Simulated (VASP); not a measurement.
All values below come from PBEsol GGA, VASP's PBE PAW potentials (set 64) (plane waves; VASP).

A VASP calculation is set up with these files.

### KPOINTS
```
Automatic mesh
0
gamma
  9 9 9
```

**INCAR**
```
ALGO = Normal
EDIFF = 1E-6
EDIFFG = -0.02
ENCUT = 500
GGA = PS
IBRION = 2
ISIF = 3
ISMEAR = 1
LASPH = .TRUE.
LCHARG = .FALSE.
LMAXMIX = 6
LREAL = .FALSE.
LWAVE = .FALSE.
NELM = 100
NSW = 40
PREC = Accurate
PSTRESS = 450
SIGMA = 0.1
SYSTEM = Cu3Au
```

File POSCAR:
```
Cu3Au
1.0
  3.5614976130   0.0000000000   0.0000000000
  0.0000000000   3.5614976130   0.0000000000
  0.0000000000   0.0000000000   3.5614976130
Cu Au
3 1
Cart
  0.0000000000   1.7807488065   1.7807488065
  1.7807488065   0.0000000000   1.7807488065
  1.7807488065   1.7807488065   0.0000000000
  0.0000000000   0.0000000000   0.0000000000
```

POTCAR, in this order: Cu Au (PBE.64 set). Program: vasp_std.

The run wrote:

File OSZICAR:
```
       N       E                     dE             d eps       ncg     rms          rms(c)
DAV:   1     0.358430743421E+03    0.35843E+03   -0.20064E+04  1900   0.278E+03
DAV:   2     0.145516314407E+02   -0.34388E+03   -0.33486E+03  1824   0.457E+02
DAV:   3    -0.188874846836E+02   -0.33439E+02   -0.32171E+02  2108   0.183E+02
DAV:   4    -0.198523397359E+02   -0.96486E+00   -0.95944E+00  2484   0.362E+01
DAV:   5    -0.198641314339E+02   -0.11792E-01   -0.11789E-01  2672   0.337E+00    0.206E+01
DAV:   6    -0.176033428079E+02    0.22608E+01   -0.27554E+01  1978   0.125E+02    0.754E+00
DAV:   7    -0.166434104003E+02    0.95993E+00   -0.74355E+00  2242   0.896E+01    0.690E+00
DAV:   8    -0.165828549621E+02    0.60555E-01   -0.50568E-01  2716   0.116E+01    0.399E+00
DAV:   9    -0.165700534980E+02    0.12801E-01   -0.32041E-01  2828   0.139E+01    0.197E+00
DAV:  10    -0.165462675678E+02    0.23786E-01   -0.12344E-01  2924   0.922E+00    0.165E-01
DAV:  11    -0.165469715994E+02   -0.70403E-03   -0.92109E-03  2350   0.101E+00    0.195E-01
DAV:  12    -0.165468295686E+02    0.14203E-03   -0.49330E-04  2796   0.330E-01    0.252E-02
DAV:  13    -0.165468262747E+02    0.32939E-05   -0.83220E-05  2454   0.888E-02    0.140E-02
DAV:  14    -0.165468259067E+02    0.36791E-06   -0.33394E-06  1374   0.254E-02
   1 F= -.38586292E+01 E0= -.38584440E+01  d E =-.385863E+01
       N       E                     dE             d eps       ncg     rms          rms(c)
DAV:   1    -0.316366709909E+02   -0.15090E+02   -0.27866E+02  1914   0.293E+02    0.388E+01
DAV:   2    -0.194536614446E+02    0.12183E+02   -0.13199E+02  1948   0.292E+02    0.131E+01
DAV:   3    -0.144184359878E+02    0.50352E+01   -0.30158E+01  2260   0.175E+02    0.629E+00
DAV:   4    -0.142569846060E+02    0.16145E+00   -0.19615E+00  2708   0.171E+01    0.372E+00
DAV:   5    -0.141297170189E+02    0.12727E+00   -0.59298E-01  2910   0.198E+01    0.221E+00
DAV:   6    -0.141114046241E+02    0.18312E-01   -0.69001E-02  2792   0.586E+00    0.126E+00
DAV:   7    -0.141045957306E+02    0.68089E-02   -0.53058E-02  2914   0.520E+00    0.119E-01
DAV:   8    -0.141045296029E+02    0.66128E-04   -0.45677E-03  2744   0.112E+00    0.910E-02
DAV:   9    -0.141045300164E+02   -0.41352E-06   -0.12519E-04  2552   0.294E-01    0.171E-02
DAV:  10    -0.141045270288E+02    0.29876E-05   -0.13242E-05  2392   0.844E-02    0.835E-03
DAV:  11    -0.141045250407E+02    0.19880E-05   -0.61917E-06  2184   0.338E-02    0.338E-03
DAV:  12    -0.141045251513E+02   -0.11053E-06   -0.84741E-07  1128   0.119E-02
   2 F= -.32483889E+01 E0= -.32484907E+01  d E =0.610240E+00
       N       E                     dE             d eps       ncg     rms          rms(c)
DAV:   1    -0.246340685212E+02   -0.10530E+02   -0.17211E+02  1998   0.278E+02    0.218E+01
DAV:   2    -0.173209510851E+02    0.73131E+01   -0.42986E+01  1910   0.178E+02    0.464E+00
DAV:   3    -0.164390715779E+02    0.88188E+00   -0.63429E+00  2174   0.694E+01    0.627E+00
DAV:   4    -0.162198480177E+02    0.21922E+00   -0.42883E-01  2730   0.172E+01    0.394E+00
DAV:   5    -0.161364307515E+02    0.83417E-01   -0.24529E-01  2982   0.114E+01    0.175E+00
DAV:   6    -0.161215710263E+02    0.14860E-01   -0.56606E-02  2774   0.436E+00    0.315E-01
DAV:   7    -0.161217535810E+02   -0.18255E-03   -0.10090E-02  2792   0.149E+00    0.114E-01
DAV:   8    -0.161216301247E+02    0.12346E-03   -0.12413E-03  2722   0.726E-01    0.258E-02
DAV:   9    -0.161216274830E+02    0.26417E-05   -0.52464E-05  2778   0.170E-01    0.357E-03
DAV:  10    -0.161216281129E+02   -0.62983E-06   -0.34919E-06  1442   0.397E-02
   3 F= -.39519742E+01 E0= -.39512198E+01  d E =-.933451E-01
       N       E                     dE             d eps       ncg     rms          rms(c)
DAV:   1    -0.161026965776E+02    0.18931E-01   -0.38619E-02  1970   0.382E+00    0.396E-01
DAV:   2    -0.161010270529E+02    0.16695E-02   -0.16405E-02  1922   0.330E+00    0.143E-01
DAV:   3    -0.161004441576E+02    0.58290E-03   -0.34435E-03  2024   0.181E+00    0.808E-02
DAV:   4    -0.161004029395E+02    0.41218E-04   -0.16612E-04  2756   0.219E-01    0.602E-02
DAV:   5    -0.161003818740E+02    0.21066E-04   -0.57923E-05  2908   0.193E-01    0.128E-02
DAV:   6    -0.161003790516E+02    0.28223E-05   -0.81050E-06  2378   0.384E-02    0.816E-03
DAV:   7    -0.161003783395E+02    0.71210E-06   -0.15832E-06  1052   0.334E-02
   4 F= -.39521394E+01 E0= -.39513688E+01  d E =-.935102E-01
```

### OUTCAR
```
------------------------ aborting loop because EDIFF is reached ----------------------------------------
  FORCE on cell =-STRESS in cart. coord.  units (eV):
  Direction    XX          YY          ZZ          XY          YZ          ZX
  --------------------------------------------------------------------------------------
  Total       12.1216603     12.1216603     12.1216603      0.0000000      0.0000000      0.0000000
  in kB      449.0154608    449.0154608    449.0154608      0.0000000      0.0000000      0.0000000
  external PRESSURE =      -0.9845392 kB  Pullay stress =     450.0000000 kB
  volume of cell :       43.25
      direct lattice vectors                 reciprocal lattice vectors
     3.510242593  0.000000000 -0.000000000     0.284880595 -0.000000000 -0.000000000
     0.000000000  3.510242593 -0.000000000    -0.000000000  0.284880595 -0.000000000
     0.000000000  0.000000000  3.510242593     0.000000000  0.000000000  0.284880595
  FREE ENERGIE OF THE ION-ELECTRON SYSTEM (eV)
  ---------------------------------------------------
  free  energy   TOTEN  =       -16.1003783395 eV

  energy  without entropy=      -16.0980667506  energy(sigma->0) =      -16.09960781
  enthalpy is  TOTEN    =        -3.9521393703 eV   P V=       12.1482389692

 reached required accuracy - stopping structural energy minimisation
```
(Selected blocks of OUTCAR.)

CONTCAR:
```
Cu3Au
   1.00000000000000
     3.5102425934483867    0.0000000000000000   -0.0000000000000000
     0.0000000000000000    3.5102425934483867   -0.0000000000000000
     0.0000000000000000    0.0000000000000000    3.5102425934483867
  Cu              Au
     3     1
Direct
     0.0000000000000000    0.5000000000000000    0.5000000000000000
     0.5000000000000000    0.0000000000000000    0.5000000000000000
     0.5000000000000000    0.5000000000000000    0.0000000000000000
     0.0000000000000000    0.0000000000000000    0.0000000000000000
```

Energy and stress use the plane-wave basis of the starting cell.

The compound is Cu3Au in the L1_2 structure. This run relaxes it under an external pressure of 45 GPa. Symmetry was kept, so distortions that lower it aren't found.
